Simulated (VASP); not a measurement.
Here is a VASP 6.6.1 calculation.

INCAR

```
PREC = Accurate
ENCUT = 520
EDIFF = 1E-6
ISMEAR = 0
SIGMA = 0.1
LREAL = False
LASPH = True
NELM = 100
ALGO = Fast
ISIF = 2
LWAVE = False
LCHARG = False
LDIPOL = True
IDIPOL = 3
DIPOL = 0.5 0.5 0.255
GGA = PE
IVDW = 12
NBANDS = 18
```

File KPOINTS:

```
Automatic mesh
0
Gamma
  9 9 1
```

POSCAR

```
HfTe2
1.0
    3.9048264397      0.0000000000      0.0000000000
   -1.9524132199      3.3816788942      0.0000000000
    0.0000000000      0.0000000000     24.6799807685
Hf Te
1 2
Direct
    0.0000000000      0.0000000000      0.2550648338
    0.3333333333      0.6666666667      0.3277956519
    0.6666666667      0.3333333333      0.1823340157
```

Potentials or basis: VASP PAW PBE potentials, release 64 (Hf_pv, Te).

Command:

```bash
$ cat potpaw_PBE.64/Hf_pv/POTCAR potpaw_PBE.64/Te/POTCAR > POTCAR
$ mpirun -np 1 vasp_std > vasp.out
```

(1) Estimate the band gap on the k mesh.

(2) What does it give for the largest force?

## Answers

(1) none (metal or under the smearing width).

(2) 0.048 eV/Å.

The PBE+D3(BJ) single point behind this (3 atoms in its input) took 5.3 min of wall time on one MPI rank of Intel Xeon Platinum 8375C (Ice Lake). The host was shared, so the time is rough.
